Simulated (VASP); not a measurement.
All values below come from r2SCAN meta-GGA, VASP's PBE PAW potentials (set 64) (plane waves; VASP).

Input for VASP

### POSCAR
```
InAs
1
    0.0000000000     3.0850863202     3.0850863202
    3.0850863202     0.0000000000     3.0850863202
    3.0850863202     3.0850863202     0.0000000000
In As
1 1
Direct
  0.0000000000   0.0000000000   0.0000000000
  0.2500000000   0.2500000000   0.2500000000
```

**KPOINTS**
```
Automatic
0
Gamma
  8 8 8
0 0 0
```

**INCAR**
```
EDIFF  =  1E-7
LASPH  =  .TRUE.   ! aspherical one-centre terms
SYSTEM  =  InAs
LMAXMIX  =  4
PREC  =  Accurate
NELM  =  100
ALGO  =  Normal   ! blocked Davidson
ISMEAR  =  0
METAGGA  =  R2SCAN
SIGMA  =  0.05
LMIXTAU  =  .TRUE.
LWAVE  =  .FALSE.
LCHARG  =  .FALSE.
ENCUT  =  520   ! plane-wave cut-off (eV)
ISIF  =  2
LREAL  =  .FALSE.
```

POTCAR, in this order: In_d As (PBE.64 set). Program: vasp_std.

Output

**OUTCAR**
```
 ion  position               nearest neighbor table
   1  0.000  0.000  0.000-   2 2.67   2 2.67   2 2.67   2 2.67
   2  0.250  0.250  0.250-   1 2.67   1 2.67   1 2.67   1 2.67
  LATTYP: Found a face centered cubic cell.
 ALAT       =     6.1701726404
 Subroutine PRICEL returns:
 Original cell was already a primitive cell.
 Subroutine GETGRP returns: Found 24 space group operations
The static configuration has the point symmetry T_d .
The dynamic configuration has the point symmetry T_d .
 Subroutine INISYM returns: Found 24 space group operations
 Subroutine IBZKPT returns following result:
 Found     29 irreducible k-points:

 Following reciprocal coordinates:
            Coordinates               Weight
  0.000000  0.000000  0.000000      1.000000
  0.125000  0.000000  0.000000      8.000000
  0.250000  0.000000  0.000000      8.000000
  0.375000  0.000000  0.000000      8.000000
  0.500000  0.000000  0.000000      4.000000
  0.125000  0.125000  0.000000      6.000000
  0.250000  0.125000  0.000000     24.000000
  0.375000  0.125000  0.000000     24.000000
  0.500000  0.125000  0.000000     24.000000
...
```

File OSZICAR:
```
       N       E                     dE             d eps       ncg     rms          rms(c)
DAV:   1     0.837464790374E+02    0.83746E+02   -0.86278E+03   754   0.150E+03
DAV:   2    -0.327060274202E+02   -0.11645E+03   -0.11344E+03   784   0.334E+02
DAV:   3    -0.412157917928E+02   -0.85098E+01   -0.84334E+01  1004   0.947E+01
DAV:   4    -0.414512553962E+02   -0.23546E+00   -0.23527E+00   897   0.173E+01
DAV:   5    -0.414620826951E+02   -0.10827E-01   -0.10827E-01  1123   0.314E+00    0.562E+00
DAV:   6    -0.380182632224E+02    0.34438E+01   -0.21243E+00   924   0.361E+01    0.298E+00
DAV:   7    -0.379947324935E+02    0.23531E-01   -0.64611E-01   784   0.124E+01    0.142E+00
DAV:   8    -0.380167123143E+02   -0.21980E-01   -0.39154E-01   769   0.797E+00    0.105E+00
DAV:   9    -0.379938850277E+02    0.22827E-01   -0.23486E-02   904   0.195E+00    0.836E-01
DAV:  10    -0.380112566091E+02   -0.17372E-01   -0.16175E-02   898   0.159E+00    0.508E-01
DAV:  11    -0.380502044604E+02   -0.38948E-01   -0.29542E-02   754   0.199E+00    0.184E-01
DAV:  12    -0.380490408358E+02    0.11636E-02   -0.23292E-03   824   0.613E-01    0.200E-01
DAV:  13    -0.380470132474E+02    0.20276E-02   -0.14769E-03   764   0.622E-01    0.797E-02
DAV:  14    -0.380500560154E+02   -0.30428E-02   -0.14216E-03   754   0.413E-01    0.480E-02
DAV:  15    -0.380504466019E+02   -0.39059E-03   -0.18363E-04   994   0.159E-01    0.379E-02
DAV:  16    -0.380503998092E+02    0.46793E-04   -0.12606E-05   851   0.368E-02    0.342E-02
DAV:  17    -0.380504125243E+02   -0.12715E-04   -0.30118E-06   869   0.229E-02    0.385E-02
DAV:  18    -0.380505172974E+02   -0.10477E-03   -0.13090E-04   817   0.162E-01    0.992E-03
DAV:  19    -0.380505189113E+02   -0.16139E-05   -0.28507E-05   952   0.455E-02    0.138E-02
DAV:  20    -0.380505200427E+02   -0.11314E-05   -0.12610E-06   814   0.130E-02    0.947E-03
DAV:  21    -0.380505204774E+02   -0.43461E-06   -0.29859E-07   814   0.625E-03    0.366E-03
DAV:  22    -0.380505201688E+02    0.30853E-06   -0.38688E-07   814   0.978E-03    0.193E-03
DAV:  23    -0.380505204192E+02   -0.25042E-06   -0.34413E-07   794   0.773E-03    0.228E-03
DAV:  24    -0.380505205137E+02   -0.94483E-07   -0.60518E-08   497   0.314E-03
   1 F= -.38050521E+02 E0= -.38050445E+02  d E =-.151584E-03
```

OUTCAR:
```
------------------------ aborting loop because EDIFF is reached ----------------------------------------
  FORCE on cell =-STRESS in cart. coord.  units (eV):
  Direction    XX          YY          ZZ          XY          YZ          ZX
  --------------------------------------------------------------------------------------
  Total       -0.5806076     -0.5806076     -0.5806076      0.0000000      0.0000000      0.0000000
  in kB      -15.8402262    -15.8402262    -15.8402262      0.0000000      0.0000000      0.0000000
  external PRESSURE =     -15.8402262 kB  Pullay stress =       0.0000000 kB
  volume of cell :       58.73
      direct lattice vectors                 reciprocal lattice vectors
     0.000000000  3.085086320  3.085086320    -0.162070019  0.162070019  0.162070019
     3.085086320  0.000000000  3.085086320     0.162070019 -0.162070019  0.162070019
     3.085086320  3.085086320  0.000000000     0.162070019  0.162070019 -0.162070019
  FREE ENERGIE OF THE ION-ELECTRON SYSTEM (eV)
  ---------------------------------------------------
  free  energy   TOTEN  =       -38.0505205137 eV

  energy  without entropy=      -38.0503689302  energy(sigma->0) =      -38.05044472
```
(Selected blocks of OUTCAR.)

File OUTCAR:
```
 val. band max:        3.6788131858   @ k =   0.0000   0.0000   0.0000

 cond. band min:       4.8522595353   @ k =   0.5000   0.0000   0.0000


 Fermi energy:         3.6941239987

 k-point     1 :       0.0000    0.0000    0.0000
  band No.  band energies     occupation
      1     -11.0647      2.00000
      2     -11.0647      2.00000
      3     -11.0647      2.00000
      4     -10.9425      2.00000
      5     -10.9425      2.00000
      6      -8.2366      2.00000
      7       3.5951      1.99492
      8       3.6788      1.33503
      9       3.6788      1.33503
     10       3.6788      1.33503
     11       7.9168      0.00000
     12       7.9168      0.00000
     13       7.9168      0.00000

 k-point     2 :       0.1250    0.0000    0.0000
  band No.  band energies     occupation
      1     -11.0816      2.00000
      2     -11.0596      2.00000
      3     -11.0595      2.00000
      4     -10.9425      2.00000
      5     -10.9425      2.00000
      6      -8.0842      2.00000
      7       1.8595      2.00000
      8       3.5026      2.00000
      9       3.5026      2.00000
     10       4.8930      0.00000
     11       8.0301      0.00000
     12       8.1839      0.00000
     13       8.1839      0.00000

 k-point     3 :       0.2500    0.0000    0.0000
  band No.  band energies     occupation
      1     -11.1202      2.00000
      2     -11.0483      2.00000
      3     -11.0483      2.00000
      4     -10.9414      2.00000
      5     -10.9414      2.00000
      6      -7.6692      2.00000
      7       0.0827      2.00000
      8       3.1480      2.00000
      9       3.1480      2.00000
     10       5.1182      0.00000
     11       8.6092      0.00000
     12       8.6092      0.00000
     13       9.0644      0.00000

 k-point     4 :       0.3750    0.0000    0.0000
  band No.  band energies     occupation
      1     -11.1562      2.00000
      2     -11.0390      2.00000
      3     -11.0390      2.00000
...
```

Unless said otherwise, spin-orbit coupling is left out, though it shifts the bands of the heavy elements here.

The compound is InAs in the zinc blende structure. This cell is one point of a volume scan, at 1.03 of the reference volume. The run gives no band gap: at Γ the single s-like level (3.5951 eV) lies below the threefold p-like level (3.6788 eV), which is left partly filled. The printed band maximum and minimum therefore don't bound a gap. Real InAs is a semiconductor with the s-like level on top, so this band order is a failure of the calculation at this volume.
